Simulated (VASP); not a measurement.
A convergence study with VASP on SrCl$_{2}$ (fluorite): one setting is varied, all else stays as given below, so the limit is that of these other settings. The cell's lengths are 1 % over those of the tabulated start and one atom is moved, so it is off equilibrium.

```yaml
crystal:
  lattice:
    - [0.00000, 3.52490, 3.52490]
    - [3.52490, 0.00000, 3.52490]
    - [3.52490, 3.52490, 0.00000]
  atoms:
    - { symbol: Sr, position: [0.00000, 0.00000, 0.00000] }
    - { symbol: Cl, position: [0.25000, 0.25000, 0.25000] }
    - { symbol: Cl, position: [0.74140, 0.75860, 0.75860] }
```

Level of theory: PBE GGA, VASP's PBE PAW potentials (set 64) (plane waves; VASP 6.6.1). The tightest run used: 1000 eV cut-off, 6×6×6 Γ-centred mesh, Gaussian smearing of 0.050 eV, potentials Sr_sv Cl.

Gaps are read on the run's mesh, which can miss a band edge.

### Question
The settings run are ENCUT = 150; ENCUT = 200; ENCUT = 250; ENCUT = 300; ENCUT = 350; ENCUT = 400; ENCUT = 450; ENCUT = 500; ENCUT = 550; ENCUT = 600; ENCUT = 650; ENCUT = 700; ENCUT = 750; ENCUT = 800; ENCUT = 850; ENCUT = 1000. From which on does the stress (every component) stay within 0.5 GPa of the tightest run?

### Answer
From ENCUT = 300 on: it is off by 0.30 there and by no more than 0.5 in any finer run, while ENCUT = 250 is off by 1.97.
```json
[
 {"setting": "ENCUT = 150", "E (eV/atom)": "-4.3853", "pressure (GPa)": "-28.65", "largest force (eV/Å)": "0.166", "gap on the mesh (eV)": "5.139", "plane waves": "375", "difference judged (GPa)": "28.67"},
 {"setting": "ENCUT = 200", "E (eV/atom)": "-4.2575", "pressure (GPa)": "-7.73", "largest force (eV/Å)": "0.148", "gap on the mesh (eV)": "5.185", "plane waves": "588", "difference judged (GPa)": "7.75"},
 {"setting": "ENCUT = 250", "E (eV/atom)": "-4.2600", "pressure (GPa)": "-1.95", "largest force (eV/Å)": "0.152", "gap on the mesh (eV)": "5.201", "plane waves": "797", "difference judged (GPa)": "1.97"},
 {"setting": "ENCUT = 300", "E (eV/atom)": "-4.2613", "pressure (GPa)": "-0.28", "largest force (eV/Å)": "0.149", "gap on the mesh (eV)": "5.208", "plane waves": "1056", "difference judged (GPa)": "0.30"},
 {"setting": "ENCUT = 350", "E (eV/atom)": "-4.2615", "pressure (GPa)": "0.01", "largest force (eV/Å)": "0.150", "gap on the mesh (eV)": "5.208", "plane waves": "1315", "difference judged (GPa)": "0.01"},
 {"setting": "ENCUT = 400", "E (eV/atom)": "-4.2615", "pressure (GPa)": "-0.04", "largest force (eV/Å)": "0.150", "gap on the mesh (eV)": "5.209", "plane waves": "1639", "difference judged (GPa)": "0.06"},
 {"setting": "ENCUT = 450", "E (eV/atom)": "-4.2619", "pressure (GPa)": "-0.07", "largest force (eV/Å)": "0.150", "gap on the mesh (eV)": "5.211", "plane waves": "1917", "difference judged (GPa)": "0.09"},
 {"setting": "ENCUT = 500", "E (eV/atom)": "-4.2622", "pressure (GPa)": "-0.04", "largest force (eV/Å)": "0.150", "gap on the mesh (eV)": "5.212", "plane waves": "2252", "difference judged (GPa)": "0.06"},
 {"setting": "ENCUT = 550", "E (eV/atom)": "-4.2624", "pressure (GPa)": "-0.01", "largest force (eV/Å)": "0.150", "gap on the mesh (eV)": "5.213", "plane waves": "2637", "difference judged (GPa)": "0.03"},
 {"setting": "ENCUT = 600", "E (eV/atom)": "-4.2624", "pressure (GPa)": "0.01", "largest force (eV/Å)": "0.150", "gap on the mesh (eV)": "5.213", "plane waves": "2954", "difference judged (GPa)": "0.01"},
 {"setting": "ENCUT = 650", "E (eV/atom)": "-4.2624", "pressure (GPa)": "0.02", "largest force (eV/Å)": "0.150", "gap on the mesh (eV)": "5.213", "plane waves": "3317", "difference judged (GPa)": "0.00"},
 {"setting": "ENCUT = 700", "E (eV/atom)": "-4.2624", "pressure (GPa)": "0.01", "largest force (eV/Å)": "0.150", "gap on the mesh (eV)": "5.213", "plane waves": "3708", "difference judged (GPa)": "0.01"},
 {"setting": "ENCUT = 750", "E (eV/atom)": "-4.2624", "pressure (GPa)": "0.01", "largest force (eV/Å)": "0.150", "gap on the mesh (eV)": "5.213", "plane waves": "4105", "difference judged (GPa)": "0.01"},
 {"setting": "ENCUT = 800", "E (eV/atom)": "-4.2624", "pressure (GPa)": "0.01", "largest force (eV/Å)": "0.150", "gap on the mesh (eV)": "5.213", "plane waves": "4573", "difference judged (GPa)": "0.01"},
 {"setting": "ENCUT = 850", "E (eV/atom)": "-4.2624", "pressure (GPa)": "0.01", "largest force (eV/Å)": "0.150", "gap on the mesh (eV)": "5.213", "plane waves": "4957", "difference judged (GPa)": "0.01"},
 {"setting": "ENCUT = 1000", "E (eV/atom)": "-4.2623", "pressure (GPa)": "0.02", "largest force (eV/Å)": "0.150", "gap on the mesh (eV)": "5.213", "plane waves": "6346", "difference judged (GPa)": "0.00"}
]
```

Left out are rungs that failed or repeat a setting and relaxations that didn't move; long series are thinned to 24 rows.

The compound is SrCl2 in the fluorite structure. The cell was not relaxed at this level, it is distorted from the ideal structure.
